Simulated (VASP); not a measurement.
# YBRh3 (Pm-3m) in VASP: a series of runs

The runs below take YBRh3 through relaxation of cell and atoms, single point, with PBEsol.

Program: VASP 6.6.1. These are calculated values, not measurements. Logs are shortened: lines on timing, memory, paths and dates and some standing lists are left out, and cuts for length are marked.

### 1 The cell of the first run

The structure is cubic, space group Pm-3m (No. 221). The conventional cell has a = 4.160 Å, b = 4.160 Å, c = 4.160 Å, α = 90.00°, β = 90.00°, γ = 90.00°. Y (site symmetry m-3m) has 12 Rh at 2.94 Å and 8 B at 3.60 Å within 3.9 Å. Within 2.8 Å of B (site symmetry m-3m) lie 6 Rh at 2.08 Å. Within 2.8 Å of Rh (site symmetry 4/mmm) lie 2 B at 2.08 Å.

### 2 Relaxation of cell and atoms, PBEsol

INCAR

```
PREC     = Accurate       # precision mode
ENCUT    = 500            # plane-wave cutoff, eV
EDIFF    = 1E-7           # SCF threshold, eV
ISMEAR   = 0              # smearing method
SIGMA    = 0.05           # smearing width, eV
LREAL    = F              # projectors in reciprocal space
LASPH    = T              # aspherical terms in the spheres
NELM     = 120            # most SCF steps
ALGO     = Normal         # electronic algorithm
ISIF     = 3              # what is computed and relaxed
LWAVE    = F              # write WAVECAR
LCHARG   = F              # write CHGCAR
GGA      = PS             # functional
IBRION   = 2              # ionic algorithm
NSW      = 80             # ionic steps
EDIFFG   = -0.02          # ionic threshold
GGA_COMPAT= F            
NELMIN   = 4
```

KPOINTS

```
regular mesh
0
Gamma
  4 4 4
```

POSCAR

```
YBRh3
1.0
    4.1600000000      0.0000000000      0.0000000000
    0.0000000000      4.1600000000      0.0000000000
    0.0000000000      0.0000000000      4.1600000000
Y B Rh
1 1 3
Direct
    0.0000000000      0.0000000000      0.0000000000
    0.5000000000      0.5000000000      0.5000000000
    0.5000000000      0.5000000000      0.0000000000
    0.0000000000      0.5000000000      0.5000000000
    0.5000000000      0.0000000000      0.5000000000
```

Potentials or basis: VASP PAW PBE potentials, release 64 (Y_sv, B, Rh_pv).

Command:

```console
$ cat potpaw_PBE.64/Y_sv/POTCAR potpaw_PBE.64/B/POTCAR potpaw_PBE.64/Rh_pv/POTCAR > POTCAR
$ mpirun -np 1 vasp_std > vasp.out
```

OUTCAR:

```text
PREC = Accurate
   ENCUT = 500
   EDIFF = 1E-7
   ISMEAR = 0
   LREAL = F
   LASPH = T
   NELM = 120
   ISIF = 3
   GGA = PS
   IBRION = 2
   NSW = 80
   EDIFFG = -0.02
   NELMIN = 4

 ion  position               nearest neighbor table
   1  0.000  0.000  0.000-   3 2.94   4 2.94   5 2.94   4 2.94   5 2.94   3 2.94   4 2.94   4 2.94
                             3 2.94   5 2.94   5 2.94   3 2.94
   2  0.500  0.500  0.500-   3 2.08   4 2.08   5 2.08   3 2.08   5 2.08   4 2.08
   3  0.500  0.500  0.000-   2 2.08   2 2.08   4 2.94   5 2.94   1 2.94   4 2.94   5 2.94   1 2.94
                             5 2.94   5 2.94   1 2.94   4 2.94   4 2.94   1 2.94
   4  0.000  0.500  0.500-   2 2.08   2 2.08   3 2.94   5 2.94   1 2.94   3 2.94   1 2.94   5 2.94
                             1 2.94   1 2.94   3 2.94   5 2.94   3 2.94   5 2.94
   5  0.500  0.000  0.500-   2 2.08   2 2.08   3 2.94   4 2.94   1 2.94   3 2.94   1 2.94   3 2.94
                             4 2.94   3 2.94   1 2.94   4 2.94   1 2.94   4 2.94

  LATTYP: Found a simple cubic cell.
 ALAT       =     4.1600000000

  Lattice vectors:

 A1 = (   4.1600000000,   0.0000000000,   0.0000000000)
 A2 = (   0.0000000000,   4.1600000000,   0.0000000000)
 A3 = (   0.0000000000,   0.0000000000,   4.1600000000)

Analysis of symmetry for initial positions (statically):
=====================================================================
 Subroutine PRICEL returns:
 Original cell was already a primitive cell.

 Routine SETGRP: Setting up the symmetry group for a
 simple cubic supercell.

 Subroutine GETGRP returns: Found 48 space group operations
 (whereof 48 operations were pure point group operations)
 out of a pool of 48 trial point group operations.

The static configuration has the point symmetry O_h .

Analysis of symmetry for dynamics (positions and initial velocities):
=====================================================================
 Subroutine PRICEL returns:
 Original cell was already a primitive cell.

 Routine SETGRP: Setting up the symmetry group for a
 simple cubic supercell.

 Subroutine GETGRP returns: Found 48 space group operations
 (whereof 48 operations were pure point group operations)
 out of a pool of 48 trial point group operations.

The dynamic configuration has the point symmetry O_h .

 Subroutine INISYM returns: Found 48 space group operations
 (whereof 48 operations are pure point group operations),
 and found     1 'primitive' translations

----------------------------------------------------------------------------------------

                                     Primitive cell

[... 73 lines left out ...]
   ISTART =      0    job   : 0-new  1-cont  2-samecut
   ICHARG =      2    charge: 1-file 2-atom 10-const
   ISPIN  =      1    spin polarized calculation?
   LNONCOLLINEAR =      F non collinear calculations
   LSORBIT =      F    spin-orbit coupling
   LASPH  =      T    aspherical Exc in radial PAW
   ENCUT  =  500.0 eV  36.75 Ry    6.06 a.u.   7.58  7.58  7.58*2*pi/ulx,y,z
   NELM   =    120;   NELMIN=  4; NELMDL= -5     # of ELM steps
   EDIFF  = 0.1E-06   stopping-criterion for ELM
   LREAL  =      F    real-space projection
   EDIFFG = -.2E-01   stopping-criterion for IOM
   NSW    =     80    number of steps for IOM
   IBRION =      2    ionic relax: 0-MD 1-quasi-New 2-CG
   NFREE  =      1    steps in history (QN), initial steepest desc. (CG)
   ISIF   =      3    stress and relaxation
   ISYM   =      2    0-nonsym 1-usesym 2-fastsym
   POTIM  = 0.5000    time-step for ionic-motion
   TEBEG  =    0.0;   TEEND  =   0.0 temperature during run
   PSTRESS=    0.0 pullay stress
   NELECT =      59.0000    total number of electrons
   NUPDOWN=      -1.0000    fix difference up-down
   EMIN   =  10.00;   EMAX   =-10.00  energy-range for DOS
   EFERMI =   0.00;   METHOD = LEGACY
   ISMEAR =     0;   SIGMA  =   0.05  broadening in eV -4-tet -1-fermi 0-gaus
   EFERMI_NEDOS =   21; number of points for ismear=-14 and -15
   IALGO  =     38    algorithm
   IMIX   =      4    mixing-type and parameters
     AMIX     =   0.40;   BMIX     =  1.00
     AMIX_MAG =   1.60;   BMIX_MAG =  1.00
  volume/ion in A,a.u.               =      14.40        97.16
  Fermi-wavevector in a.u.,A,eV,Ry     =   1.532024  2.895105 31.934191  2.347097
  Thomas-Fermi vector in A             =   2.639287
   LORBIT       =      0    0 simple, 1 ext, 2 COOP (PROOUT), +10 PAW based schemes
   GGA     = PS    functional components
   LHFCALC =     F    Hartree Fock is set to
   AEXX    =    0.0000 exact exchange contribution
   IVDW    =     0    specifies the selected vdW correction
   LEPSILON=     F    determine dielectric tensor
   LRPA    =     F    only Hartree local field effects (RPA)
 conjugate gradient relaxation of ions
 non-spin polarized calculation
 Gauss-broadening in eV      SIGMA  =   0.05
  energy-cutoff  :      500.00
  volume of cell :       71.99
 maximum number of plane-waves:      1856
   NGX = 15   NGY = 15   NGZ = 15

--------------------------------------- Ionic step        1  -------------------------------------------

 number of electron      58.9999981 magnetization

 Free energy of the ion-electron system (eV)
  ---------------------------------------------------
  ext. energy  EPLUGINS =         0.00000000
  ---------------------------------------------------
  free energy    TOTEN  =       -42.22117668 eV

  energy without entropy =      -42.21694115  energy(sigma->0) =      -42.21905892

------------------------ aborting loop because EDIFF is reached ----------------------------------------

  FORCE on cell =-STRESS in cart. coord.  units (eV):
  Direction    XX          YY          ZZ          XY          YZ          ZX
  --------------------------------------------------------------------------------------
  -------------------------------------------------------------------------------------
  Total       -0.7423735     -0.7423735     -0.7423735     -0.0000000      0.0000000     -0.0000000
  in kB      -16.5216364    -16.5216364    -16.5216364     -0.0000000      0.0000000     -0.0000000
  external PRESSURE =     -16.5216364 kB  Pullay stress =       0.0000000 kB
[... 65 lines left out ...]
--------------------------------------- Ionic step        3  -------------------------------------------

 number of electron      58.9999991 magnetization

 Free energy of the ion-electron system (eV)
  ---------------------------------------------------
  ext. energy  EPLUGINS =         0.00000000
  ---------------------------------------------------
  free energy    TOTEN  =       -42.22427268 eV

  energy without entropy =      -42.22004146  energy(sigma->0) =      -42.22215707

 E-fermi :   8.5003     XC(G=0): -12.9324

 val. band max:        8.4764361237   @ k =   0.5000   0.2500   0.2500
 cond. band min:       8.6690049565   @ k =   0.5000   0.5000   0.5000
 fundamental gap:      0.1925688328
 Fermi energy:         8.5003392733

 k-point     1 :       0.0000    0.0000    0.0000
  band No.  band energies     occupation
      1     -37.8682      2.00000
      2     -37.8682      2.00000
      3     -37.8682      2.00000
      4     -37.3502      2.00000
      5     -37.3502      2.00000
      6     -37.3502      2.00000
[... 401 lines left out ...]
  FREE ENERGIE OF THE ION-ELECTRON SYSTEM (eV)
  ---------------------------------------------------
  free  energy   TOTEN  =       -42.2242726831 eV

  energy  without entropy=      -42.2200414579  energy(sigma->0) =      -42.22215707

 reached required accuracy - stopping structural energy minimisation
```

Run time: 77 s. Hardware: 1 thread of Intel Xeon 8481C, shared host; peak memory 0.19 GiB.

What came out:

| Quantity | Value |
| --- | --- |
| Free energy | -42.2243 eV |
| Relaxed volume | 14.28 Å³/atom |
| Relaxed cell | a = 4.149 Å, b = 4.149 Å, c = 4.149 Å, α = 90.00°, β = 90.00°, γ = 90.00° |
| Space group after relaxing (to 0.1 Å) | Pm-3m (No. 221) |
| Energy gained by relaxing | 0.6 meV/atom |
| Ionic steps | 3 |
| Pressure after relaxing | 0.0 GPa |
| Band gap on the k mesh | zero (an odd number of electrons rules out a gap without spin polarisation) |

Step by step:
```
step  energy change (eV)  largest force (eV/Å)  pressure (GPa)  volume (Å³)
   1              0.0000                0.0000           -1.65        71.99
   2              0.0049                0.0000            2.75        70.46
   3             -0.0031                0.0000            0.00        71.40
```

Final structure:
```yaml
crystal:
  lattice:
    - [4.14851, 0.00000, 0.00000]
    - [0.00000, 4.14851, 0.00000]
    - [0.00000, 0.00000, 4.14851]
  atoms:
    - { symbol: Y, position: [0.00000, 0.00000, 0.00000] }
    - { symbol: B, position: [0.50000, 0.50000, 0.50000] }
    - { symbol: Rh, position: [0.50000, 0.50000, 0.00000] }
    - { symbol: Rh, position: [0.00000, 0.50000, 0.50000] }
    - { symbol: Rh, position: [0.50000, 0.00000, 0.50000] }
```

Levels at points of the mesh, in eV from the Fermi level:
```csv
k point,band 27,band 28,band 29,band 30,band 31,band 32
"(0.00, 0.00, 0.00)",-0.68,-0.68,0.34,0.34,0.34,0.34
"(0.50, 0.00, 0.00)",-1.15,-1.15,-0.72,0.34,1.91,1.91
"(0.50, 0.50, 0.00)",-1.40,-1.14,-0.85,-0.59,1.64,1.64
"(0.50, 0.50, 0.50)",0.17,0.17,0.17,1.56,1.56,1.56
```

Caveat: the k points lie up to 0.38 Å⁻¹ apart in the final cell, too coarse for converged energies and pressures of a metal; the PAW data sets were made with another functional, which shifts forces and pressure a little.

[end of part 1 of 2]

The gap in the log of VASP goes by the Fermi energy; the results here count the filled bands.